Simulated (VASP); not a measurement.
# What spin-orbit coupling changes in MoS2, part 3 of 4

What does spin-orbit coupling change in MoS2, and what does it cost? All runs use PBE. Left out of this account: 1 further run (self-consistent run: a reference on another mesh). The start is a cell from a database of measured crystal structures.

VASP 6.6.1, plane waves and PAW; the level of theory is named at each step.

So far. Step 3 (Band structure (PBE + SOC)): The path shows an indirect gap of 0.88 eV (valence top at Γ, conduction bottom between K and Γ). The least direct gap is 1.62 eV. Step 4 (Total and projected DOS (PBE)): The gap on this mesh is 0.99 eV, over the 0.89 eV of the band run, since this mesh misses a band edge. In the top eV of the valence band the largest shares in the PAW spheres are Mo d 52 % and S p 21 %; in the lowest eV of the conduction band, Mo d 61 % and S p 16 %.

The database entry behind the starting cell differs from later determinations by our own check (about 0.3 % long), so it need not match the best structure at ambient conditions.

## Step 5: Total and projected DOS (PBE + SOC)

This step: PBE, spin-orbit coupling; plane waves and PAW (Mo_sv, S) (VASP 6.6.1).

Here the states are counted by energy and projected on the atoms.

INCAR

```
SYSTEM = MoS2
PREC = Accurate
ENCUT = 400
EDIFF = 1E-06
NELM = 100
ISMEAR = -5
SIGMA = 0.05
LREAL = .FALSE.
ALGO = Normal
GGA = PE
LNONCOLLINEAR = .TRUE.
MAGMOM = 0 0 0 0 0 0 0 0 0 0 0 0 0 0 0 0 0 0
NBANDS = 64
GGA_COMPAT = .FALSE.
LASPH = .TRUE.
LSORBIT = .TRUE.
LMAXMIX = 4
LORBIT = 11
LWAVE = .FALSE.
LCHARG = .FALSE.
KPAR = 4
NEDOS = 2001
```

POSCAR

```
MoS2
1.0
    3.1690000000      0.0000000000      0.0000000000
   -1.5845000000      2.7444345046      0.0000000000
    0.0000000000      0.0000000000     12.3240000000
Mo S
2 4
Direct
    0.3333333333      0.6666666667      0.2500000000
    0.6666666667      0.3333333333      0.7500000000
    0.3333333333      0.6666666667      0.6230000000
    0.6666666667      0.3333333333      0.1230000000
    0.3333333333      0.6666666667      0.8770000000
    0.6666666667      0.3333333333      0.3770000000
```

KPOINTS

```
Automatic mesh
0
Gamma
8 8 2
0 0 0
```

The projector-augmented-wave data sets are Mo_sv and S (PBE family, release 64).

Launch:

```sh
$ mpirun -np 4 vasp_ncl
```

The program printed:

```text
[... set-up lines as in an earlier step ...]
 entering main loop
       N       E                     dE             d eps       ncg     rms          rms(c)
DAV:   1     0.414255250847E+03    0.41426E+03   -0.25682E+04  2880   0.126E+03
DAV:   2    -0.212678458475E+02   -0.43552E+03   -0.42218E+03  3168   0.362E+02
DAV:   3    -0.461159716700E+02   -0.24848E+02   -0.24524E+02  3224   0.778E+01
DAV:   4    -0.467429492729E+02   -0.62698E+00   -0.62399E+00  3232   0.118E+01
DAV:   5    -0.467598423468E+02   -0.16893E-01   -0.16873E-01  3200   0.185E+00    0.342E+01
DAV:   6    -0.445897879645E+02    0.21701E+01   -0.19913E+01  2816   0.247E+01    0.132E+01
DAV:   7    -0.441455950443E+02    0.44419E+00   -0.85376E+00  2816   0.159E+01    0.823E+00
DAV:   8    -0.438003479208E+02    0.34525E+00   -0.13459E+00  3096   0.670E+00    0.294E+00
DAV:   9    -0.438133194179E+02   -0.12971E-01   -0.16399E-01  3216   0.192E+00    0.134E+00
DAV:  10    -0.438038423081E+02    0.94771E-02   -0.50510E-02  3040   0.133E+00    0.418E-01
DAV:  11    -0.438042740391E+02   -0.43173E-03   -0.25607E-03  3240   0.270E-01    0.254E-01
DAV:  12    -0.438041034682E+02    0.17057E-03   -0.74694E-04  3104   0.155E-01    0.633E-02
DAV:  13    -0.438040910457E+02    0.12423E-04   -0.74617E-05  3240   0.455E-02    0.321E-02
DAV:  14    -0.438041004554E+02   -0.94097E-05   -0.23545E-05  3088   0.248E-02    0.116E-02
DAV:  15    -0.438041017104E+02   -0.12550E-05   -0.14290E-06  2488   0.650E-03    0.864E-03
DAV:  16    -0.438041019638E+02   -0.25340E-06   -0.70101E-07  2072   0.437E-03
   1 F= -.43804102E+02 E0= -.43804102E+02  d E =0.000000E+00  mag=    -0.0000    -0.0000    -0.0000
```

Run time: 99 s. Hardware: 4 MPI ranks of AMD EPYC 7R43, shared host; peak memory 1.7 GiB; 6.5 min of CPU time.

OUTCAR, selected parts (step 5):

```text
   NELECT =      52.0000    total number of electrons

 E-fermi :   7.5023

 k-point     1 :       0.0000    0.0000    0.0000
  band No.  band energies     occupation
    ...
     48       6.3003      1.00000
     49       6.3533      1.00000
     50       6.3533      1.00000
     51       7.4879      1.00000
     52       7.4879      1.00000
     53       9.5510      0.00000
     54       9.5510      0.00000
     55       9.5801      0.00000
     56       9.5801      0.00000
     57       9.6260      0.00000
    ...

  Total        0.9945079      0.9945079      1.2328365      0.0000000      0.0000000      0.0000000
  in kB       14.8659280     14.8659280     18.4284702      0.0000000      0.0000000      0.0000000
  external PRESSURE =      16.0534421 kB  Pullay stress =       0.0000000 kB

 POSITION                                       TOTAL-FORCE (eV/Angst)
 -----------------------------------------------------------------------------------
     -0.00000      1.82962      3.08100         0.000000      0.000000      0.000000
      1.58450      0.91481      9.24300        -0.000000     -0.000000      0.000000
     -0.00000      1.82962      7.67785         0.000000     -0.000000      0.071968
      1.58450      0.91481      1.51585        -0.000000      0.000000      0.071968
     -0.00000      1.82962     10.80815         0.000000     -0.000000     -0.071968
      1.58450      0.91481      4.64615        -0.000000      0.000000     -0.071968
 -----------------------------------------------------------------------------------
    total drift:                                0.000000     -0.000000     -0.000000

  FREE ENERGIE OF THE ION-ELECTRON SYSTEM (eV)
  ---------------------------------------------------
  free  energy   TOTEN  =       -43.8041019638 eV

  energy  without entropy=      -43.8041019638  energy(sigma->0) =      -43.80410196

 magnetization (x)
# of ion       s       p       d       tot
------------------------------------------
    1        0.000   0.000   0.000   0.000
    2        0.000   0.000   0.000   0.000
    3        0.000   0.000   0.000   0.000
    4       -0.000  -0.000   0.000  -0.000
    5       -0.000   0.000   0.000   0.000
    6        0.000   0.000   0.000   0.000
--------------------------------------------------
tot         -0.000   0.000   0.000  -0.000

 magnetization (y)
# of ion       s       p       d       tot
------------------------------------------
    1       -0.000  -0.000   0.000   0.000
    2        0.000   0.000   0.000   0.000
    3        0.000  -0.000   0.000  -0.000
    4       -0.000  -0.000   0.000  -0.000
    5        0.000   0.000   0.000   0.000
    6        0.000   0.000   0.000   0.000
--------------------------------------------------
tot          0.000  -0.000   0.000  -0.000

[... 18 parts as in an earlier step ...]

[... 1 further part left out ...]
```

This step gave:

```yaml
scf_cycles: 16
bands: 64
free_energy_toten: -43.80 eV
fermi_energy: 7.502 eV
pressure: 1.605 GPa
gap_on_the_k_mesh: 0.9875 eV
least_direct_gap_on_the_k_mesh: 1.907 eV
```

On-site spin-orbit energy by atom:

```
atom  on-site spin-orbit energy (eV)
 Mo1                          -0.192
 Mo2                          -0.192
  S3                          -0.002
  S4                          -0.002
  S5                          -0.002
  S6                          -0.002
```

The density of states has structure finer than the step of the table below, so its rows give means over 0.5 eV, whole bins alone (the curve runs from -12.0 to 1.66 eV). Peaks (eV: height): total -5.63: 10.4, -3.77: 10.0, -2.56: 12.3, 1.59: 10.4; Mo d -3.77: 3.25, -2.56: 3.49, -1.42: 4.29, 1.59: 6.88; S p -5.63: 3.52, -3.77: 3.44, -2.56: 4.62, -1.99: 3.07; Mo p -5.63: 0.171, -4.49: 0.146, -2.63: 0.256, -1.99: 0.217; S s -5.63: 0.113, -4.49: 0.286, -2.63: 0.136, -1.42: 0.0828.

States under -12.0 eV and over 1.7 eV are left out. Table of density of states by energy, zero at the valence-band top; means over each step; values in states/eV/cell:

```
energy (eV)    total    Mo d      S p     Mo p     S s     Mo s
       -7.5        0       0        0        0       0        0
       -7.0  0.00498  7.1e-4  0.00136   6.9e-6  1.1e-4   4.5e-4
       -6.5     1.25   0.184    0.382   0.0138  0.0165   0.0849
       -6.0     5.72    1.19     1.75   0.0759  0.0502    0.226
       -5.5     4.74   0.955     1.58   0.0780  0.0621   0.0943
       -5.0     2.64   0.551    0.877   0.0443  0.0661   0.0537
       -4.5     6.17    1.28     1.98    0.114   0.228    0.221
       -4.0     5.75    1.56     1.97   0.0848  0.0985   0.0900
       -3.5     4.95    1.58     1.69   0.0718  0.0483   0.0263
       -3.0     3.28   0.992     1.13   0.0673  0.0304   0.0116
       -2.5     7.67    1.86     3.02    0.175  0.0965   0.0305
       -2.0     4.66   0.627     2.16    0.152  0.0541  0.00921
       -1.5     5.01    2.31     1.11   0.0893  0.0468   0.0274
       -1.0     3.48    1.80    0.691   0.0434  0.0264   0.0214
       -0.5    0.525   0.261    0.121  0.00282  0.0105  0.00778
        0.0   0.0248  0.0126  0.00550   3.9e-5  6.1e-4   5.3e-4
        0.5        0       0        0        0       0        0
        1.0    0.890   0.527    0.119  0.00444  0.0122  0.00790
```

Force by atom:

```
atom  x (eV/Å)  y (eV/Å)  z (eV/Å)    size
 Mo1    0.0000    0.0000    0.0000  0.0000
 Mo2    0.0000    0.0000    0.0000  0.0000
  S3    0.0000    0.0000    0.0720  0.0720
  S4    0.0000    0.0000    0.0720  0.0720
  S5    0.0000    0.0000   -0.0720  0.0720
  S6    0.0000    0.0000   -0.0720  0.0720
```

The gap on this mesh is 0.99 eV, over the 0.88 eV of the band run, since this mesh misses a band edge. In the top eV of the valence band the largest shares in the PAW spheres are Mo d 52 % and S p 21 %; in the lowest eV of the conduction band, Mo d 63 % and S p 13 %. The rest lies in smaller channels or between the spheres.

## Step 6: Relaxing cell and atoms (PBE)

This step: PBE; plane waves and PAW (Mo_sv, S) (VASP 6.6.1).

Last, the cell itself: ISIF = 3 frees volume, shape and positions, first without the coupling.

INCAR

```
SYSTEM = MoS2
PREC = Accurate
ENCUT = 400
EDIFF = 1E-06
NELM = 100
ISMEAR = -1
SIGMA = 0.05
LREAL = .FALSE.
ALGO = Normal
GGA = PE
NBANDS = 32
LASPH = .TRUE.
LORBIT = 11
LWAVE = .FALSE.
LCHARG = .FALSE.
KPAR = 4
IBRION = 2
NSW = 60
ISIF = 3
EDIFFG = -0.01
```

POSCAR is that of step 5.

KPOINTS is that of step 5.

Launch:

```sh
$ mpirun -np 4 vasp_std
```

The program printed:

```text
[... set-up lines as in an earlier step ...]
 entering main loop
       N       E                     dE             d eps       ncg     rms          rms(c)
DAV:   1     0.379283053138E+03    0.37928E+03   -0.26243E+04  1456   0.126E+03
DAV:   2    -0.272634444741E+02   -0.40655E+03   -0.39553E+03  1616   0.351E+02
DAV:   3    -0.462139243230E+02   -0.18950E+02   -0.18798E+02  1656   0.691E+01
DAV:   4    -0.465535884213E+02   -0.33966E+00   -0.33922E+00  1528   0.956E+00
DAV:   5    -0.465639072231E+02   -0.10319E-01   -0.10314E-01  1720   0.145E+00    0.338E+01
DAV:   6    -0.444089334449E+02    0.21550E+01   -0.20684E+01  1408   0.247E+01    0.132E+01
DAV:   7    -0.439573285273E+02    0.45160E+00   -0.91094E+00  1440   0.158E+01    0.810E+00
DAV:   8    -0.436046663164E+02    0.35266E+00   -0.14557E+00  1592   0.677E+00    0.294E+00
DAV:   9    -0.436167591873E+02   -0.12093E-01   -0.13569E-01  1672   0.182E+00    0.133E+00
DAV:  10    -0.436076223195E+02    0.91369E-02   -0.60349E-02  1544   0.141E+00    0.357E-01
DAV:  11    -0.436076991327E+02   -0.76813E-04   -0.22908E-03  1576   0.271E-01    0.203E-01
DAV:  12    -0.436075792066E+02    0.11993E-03   -0.60066E-04  1600   0.128E-01    0.791E-02
DAV:  13    -0.436075847787E+02   -0.55721E-05   -0.13353E-04  1648   0.598E-02    0.731E-03
DAV:  14    -0.436075882990E+02   -0.35203E-05   -0.98921E-06  1400   0.169E-02    0.139E-02
DAV:  15    -0.436075887162E+02   -0.41729E-06   -0.17549E-06  1232   0.744E-03
   1 F= -.43607589E+02 E0= -.43607587E+02  d E =-.436076E+02
 curvature:   0.00 expect dE= 0.000E+00 dE for cont linesearch  0.000E+00
 trial: gam= 0.00000 g(F)=  0.108E-02 g(S)=  0.274E-01 ort = 0.000E+00 (trialstep = 0.100E+01)
 search vector abs. value=  0.284E-01
 bond charge predicted
       N       E                     dE             d eps       ncg     rms          rms(c)
DAV:   1    -0.439513097002E+02   -0.34372E+00   -0.80294E+00  1328   0.219E+01    0.572E+00
DAV:   2    -0.437136560580E+02    0.23765E+00   -0.21542E+00  1416   0.941E+00    0.244E+00
DAV:   3    -0.436202993475E+02    0.93357E-01   -0.47068E-01  1440   0.318E+00    0.947E-01
DAV:   4    -0.436095768266E+02    0.10723E-01   -0.57670E-02  1336   0.143E+00    0.325E-01
DAV:   5    -0.436091890353E+02    0.38779E-03   -0.90727E-03  1512   0.520E-01    0.350E-01
DAV:   6    -0.436090954595E+02    0.93576E-04   -0.17399E-03  1600   0.203E-01    0.937E-02
DAV:   7    -0.436090607682E+02    0.34691E-04   -0.26931E-04  1472   0.105E-01    0.704E-02
DAV:   8    -0.436090567429E+02    0.40253E-05   -0.35216E-05  1544   0.293E-02    0.146E-02
DAV:   9    -0.436090572003E+02   -0.45744E-06   -0.11446E-05  1320   0.167E-02    0.732E-03
DAV:  10    -0.436090574882E+02   -0.28788E-06   -0.10804E-06   920   0.524E-03
   2 F= -.43609057E+02 E0= -.43609056E+02  d E =-.146877E-02
[... from here on, the cycles between the ionic steps are left out ...]
   3 F= -.43615036E+02 E0= -.43615034E+02  d E =-.744683E-02
   4 F= -.43625103E+02 E0= -.43625102E+02  d E =-.100678E-01
   5 F= -.43631002E+02 E0= -.43631001E+02  d E =-.159665E-01
   6 F= -.43632719E+02 E0= -.43632718E+02  d E =-.176837E-01
   7 F= -.43639231E+02 E0= -.43639230E+02  d E =-.651135E-02
   8 F= -.43653730E+02 E0= -.43653730E+02  d E =-.210112E-01
   9 F= -.43665141E+02 E0= -.43665141E+02  d E =-.324214E-01
  10 F= -.43665240E+02 E0= -.43665240E+02  d E =-.325206E-01
  11 F= -.43665875E+02 E0= -.43665875E+02  d E =-.634970E-03
  12 F= -.43665883E+02 E0= -.43665883E+02  d E =-.642786E-03
  13 F= -.43666179E+02 E0= -.43666179E+02  d E =-.296500E-03
  14 F= -.43666217E+02 E0= -.43666217E+02  d E =-.334370E-03
  15 F= -.43666251E+02 E0= -.43666251E+02  d E =-.336538E-04
  16 F= -.43666251E+02 E0= -.43666251E+02  d E =-.337637E-04
 curvature:  -0.64 expect dE=-0.484E-04 dE for cont linesearch -0.149E-09
 trial: gam= 0.94145 g(F)=  0.271E-04 g(S)=  0.483E-04 ort = 0.168E-06 (trialstep = 0.572E+00)
 search vector abs. value=  0.184E-03
 bond charge predicted
       N       E                     dE             d eps       ncg     rms          rms(c)
DAV:   1    -0.436663975256E+02   -0.14679E-03   -0.76722E-03  1280   0.550E-01    0.115E-01
DAV:   2    -0.436663031230E+02    0.94403E-04   -0.42459E-04  1328   0.116E-01    0.426E-02
DAV:   3    -0.436662803174E+02    0.22806E-04   -0.48411E-05  1432   0.430E-02    0.169E-02
DAV:   4    -0.436662763230E+02    0.39944E-05   -0.11346E-05  1512   0.171E-02    0.107E-02
DAV:   5    -0.436662761038E+02    0.21922E-06   -0.31871E-06  1056   0.103E-02
  17 F= -.43666276E+02 E0= -.43666276E+02  d E =-.253365E-04
 trial-energy change:   -0.000025  1 .order   -0.000028   -0.000043   -0.000013
 step:   0.8166(harm=  0.8166)  dis= 0.00068  next Energy=   -43.666282 (dE=-0.308E-04)
 reached required accuracy - stopping structural energy minimisation
```

Elapsed: 3.2 min, on 4 MPI ranks; peak memory 0.78 GiB; 13 min of CPU time.

Parts of OUTCAR (step 6):

```text
   k-points           NKPTS =     20   k-points in BZ     NKDIM =     20   number of bands    NBANDS=     32

   NELECT =      52.0000    total number of electrons

 E-fermi :   6.7957

 k-point     1 :       0.0000    0.0000    0.0000
  band No.  band energies     occupation
    ...
     22       4.2772      2.00000
     23       4.2772      2.00000
     24       4.7152      2.00000
     25       5.4299      2.00000
     26       6.1902      1.99999
     27       8.5263      0.00000
     28       8.5263      0.00000
     29       8.5360      0.00000
     30       8.5360      0.00000
     31       8.7496      0.00000
    ...

  Total        0.0102770      0.0102770      0.0085344      0.0000000      0.0000000     -0.0000000
  in kB        0.1408739      0.1408739      0.1169875      0.0000000      0.0000000     -0.0000000
  external PRESSURE =       0.1329117 kB  Pullay stress =       0.0000000 kB

 POSITION                                       TOTAL-FORCE (eV/Angst)
 -----------------------------------------------------------------------------------
     -0.00000      1.83705      3.33265         0.000000     -0.000000     -0.000000
      1.59093      0.91853      9.99795        -0.000000      0.000000     -0.000000
     -0.00000      1.83705      8.43547        -0.000000     -0.000000      0.008321
      1.59093      0.91853      1.77017        -0.000000      0.000000      0.008321
     -0.00000      1.83705     11.56044        -0.000000     -0.000000     -0.008321
      1.59093      0.91853      4.89513         0.000000      0.000000     -0.008321
 -----------------------------------------------------------------------------------
    total drift:                               -0.000000      0.000000     -0.000000

  FREE ENERGIE OF THE ION-ELECTRON SYSTEM (eV)
  ---------------------------------------------------
  free  energy   TOTEN  =       -43.6662761038 eV

  energy  without entropy=      -43.6662759715  energy(sigma->0) =      -43.66627604

 reached required accuracy - stopping structural energy minimisation

[... 7 parts as in an earlier step ...]

[... 9 further parts left out ...]
```

CONTCAR:

```
MoS2
   1.00000000000000
     3.1818671012279709    0.0000000000000002    0.0000000000000000
    -1.5909335506139854    2.7555777411365665    0.0000000000000000
    -0.0000000000000000   -0.0000000000000000   13.3306066482510328
  Mo              S
     2     4
Direct
     0.3333333332999970    0.6666666667000030    0.2500000000000000
     0.6666666667000030    0.3333333332999970    0.7500000000000000
     0.3333333332999970    0.6666666667000030    0.6327898173763329
     0.6666666667000030    0.3333333332999970    0.1327898173763326
     0.3333333332999970    0.6666666667000030    0.8672101826236671
     0.6666666667000030    0.3333333332999970    0.3672101826236674
```

The bonds form layers, held to each other by dispersion, which PBE lacks, so the spacing between them is unreliable. After so large a change of volume the plane waves of the start cell no longer fit, so the final stress carries a basis-set error. The run keeps the 24 symmetry operations of its start, so it cannot find a distortion of lower symmetry.

The steps of the relaxation:

```
step  energy less that of the first step (eV)  largest force (eV/Å)  pressure (GPa)  volume (Å³)
   1                                   0.0000                0.0746            1.58       107.18
   2                                  -0.0015                0.4173           -1.79       109.94
   3                                  -0.0074                0.2584           -0.20       108.63
   4                                  -0.0175                0.1564           -0.18       109.46
   5                                  -0.0234                0.1366            0.04       111.82
   6                                  -0.0251                0.0445           -0.04       111.07
   7                                  -0.0316                0.0319           -0.07       111.55
   8                                  -0.0461                0.0029           -0.14       112.98
   9                                  -0.0576                0.0592           -0.06       115.80
  10                                  -0.0577                0.0641           -0.05       116.01
  11                                  -0.0583                0.0225            0.32       116.33
  12                                  -0.0583                0.0126            0.27       116.29
  13                                  -0.0586                0.0029           -0.09       117.03
  14                                  -0.0586                0.0054            0.01       116.83
  15                                  -0.0587                0.0117           -0.06       116.91
  16                                  -0.0587                0.0118           -0.06       116.91
  17                                  -0.0587                0.0083            0.01       116.88
```

```
conventional cell, symmetrised  before   after  change
                         a (Å)   3.169   3.182  +0.4 %
                         b (Å)   3.169   3.182  +0.4 %
                         c (Å)  12.324  13.331  +8.2 %
              volume (Å³/atom)   17.86   19.48  +9.0 %
```

The atoms that moved most (Å, as changes of fractional coordinates times the final cell):

```
atom     dx     dy      dz  length
  S4  0.000  0.000   0.131   0.131
  S6  0.000  0.000  -0.131   0.131
  S3  0.000  0.000   0.131   0.131
  S5  0.000  0.000  -0.131   0.131
```

The relaxed structure:

```
Mo S
1.0
     3.18187    0.00000    0.00000
    -1.59093    2.75558    0.00000
     0.00000    0.00000   13.33061
Mo S
2 4
Direct
  0.33333 0.66667 0.25000
  0.66667 0.33333 0.75000
  0.33333 0.66667 0.63279
  0.66667 0.33333 0.13279
  0.33333 0.66667 0.86721
  0.66667 0.33333 0.36721
```

Numbers from this step:

```
bands                           : 32
free energy (TOTEN)             : -43.67 eV
Fermi energy                    : 6.796 eV
pressure                        : 0.01329 GPa
SCF cycles over all ionic steps : 135
gap on the k-mesh               : 1.358 eV
least direct gap on the k-mesh  : 1.947 eV
```

It ends with a largest force of 0.008 eV/Å and a pressure of 0.01 GPa.

[end of part 3 of 4]

[Lines on the potential files, build, host, timing and source positions are cut from VASP's logs without a mark.]

[Logs are printed without paths, hosts, clocks, repeated set-up lines and the standing remarks that a program may print on its own settings, such as how far it seeks lower states.]

[Hosts, paths, dates, database ids (printed as entryN), source tags and the programs' standing remarks are cut or masked in the printed files.]

[A measured line is paired with the nearest computed mode of its activity, which favours agreement.]

[In band tables of VASP the shares of atoms and orbitals are scaled to a sum of 1 inside the atoms' spheres.]
